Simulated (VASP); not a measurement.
# C₂H₂S: screened Coulomb integrals of an active space by constrained RPA

C₂H₂S, molecule in box, 5 atoms in the cell. PBE, constrained RPA for the effective Coulomb interaction; PAW potentials C_GW, S_GW, H_GW (PBE set).

Target states: HOMO-1 to LUMO+1; Empty bands asked for: 150; Cutoff of the response function (eV): 100.

## Input

INCAR.step1:
```
ENCUT    = 420            # plane-wave cutoff, eV
PREC     = Accurate       # precision mode
ISMEAR   = -1             # smearing method
SIGMA    = 0.02           # smearing width, eV
LASPH    = T              # aspherical terms in the spheres
EDIFF    = 1E-7           # SCF threshold, eV
GGA      = PE             # functional
ALGO     = Normal         # electronic algorithm
NELM     = 150            # most SCF steps
LWAVE    = T              # write WAVECAR
LCHARG   = F              # write CHGCAR
```

INCAR.step2, as INCAR.step1 but for:
```
- ALGO = Normal
- NELM = 150
+ ALGO = Exact
+ NELM = 1
+ NBANDS = 158
+ LOPTICS = T
```

INCAR.step3:
```
SYSTEM = H2C2S
ENCUT    = 420            ! plane-wave cutoff, eV
PREC     = Accurate       ! precision mode
ISMEAR   = -1             ! smearing method
SIGMA    = 0.02           ! smearing width, eV
LASPH    = .True.         ! aspherical terms in the spheres
GGA      = PE             ! functional
ALGO     = CRPA           ! electronic algorithm
NBANDS   = 160            ! bands
ENCUTGW  = 100            ! cutoff of the response function
PRECFOCK = Fast         
LOCALIZED_BASIS= BLOCH        
LWAVE    = .False.        ! write WAVECAR
LCHARG   = .False.        ! write CHGCAR
NCRPA_BANDS= 7 8 9 10     
NTARGET_STATES= 7 8 9 10      
```

KPOINTS:
```
k-points
0
Gamma
  1 1 1
```

POSCAR:
```
H2C2S
1.0
    9.5800000000      0.0000000000      0.0000000000
    0.0000000000      7.0600000000      0.0000000000
    0.0000000000      0.0000000000      5.7100000000
C S H
2 1 2
Direct
    0.3976670100      0.4027124600      0.5045008800
    0.5226670200      0.4194688400      0.5087390500
    0.6978444600      0.4231657200      0.5187740800
    0.2870198300      0.3897662900      0.5003502600
    0.7129801700      0.6102337100      0.4812259200
```

Commands (each step's output is kept before the next begins):
```
cat potpaw_PBE.64/C_GW/POTCAR potpaw_PBE.64/S_GW/POTCAR potpaw_PBE.64/H_GW/POTCAR > POTCAR
cp INCAR.step1 INCAR
mpirun -np 4 vasp_std > vasp.out
cp INCAR.step2 INCAR
mpirun -np 4 vasp_std > vasp.out
cp INCAR.step3 INCAR
mpirun -np 4 vasp_std > vasp.out
```

## Result

- Screened U within a state, mean (eV): 6.41
- Screened U' between states, mean (eV): 5.39
- Screened J (eV): 0.23
- Bare U within a state, mean (eV): 8.44
- Bare U' between states, mean (eV): 6.80
- Bare J (eV): 0.40

Screened density-density integrals (eV):

| State | 1 | 2 | 3 | 4 |
|---|---|---|---|---|
| 1 | 7.97 | 6.63 | 5.16 | 5.40 |
| 2 | 6.63 | 7.24 | 5.22 | 5.27 |
| 3 | 5.16 | 5.22 | 5.33 | 4.68 |
| 4 | 5.40 | 5.27 | 4.68 | 5.10 |

Screened exchange integrals (eV):

| State | 1 | 2 | 3 | 4 |
|---|---|---|---|---|
| 1 | 7.97 | 0.24 | 0.24 | 0.34 |
| 2 | 0.24 | 7.24 | 0.09 | 0.10 |
| 3 | 0.24 | 0.09 | 5.33 | 0.39 |
| 4 | 0.34 | 0.10 | 0.39 | 5.10 |

Limits: the periodic box is only 5.71 Å wide at its narrowest and no larger one was tried.

VASP 6.6.1 took 539 s on 4 cores (Intel Xeon 6975P-C (Granite Rapids)), a shared host.
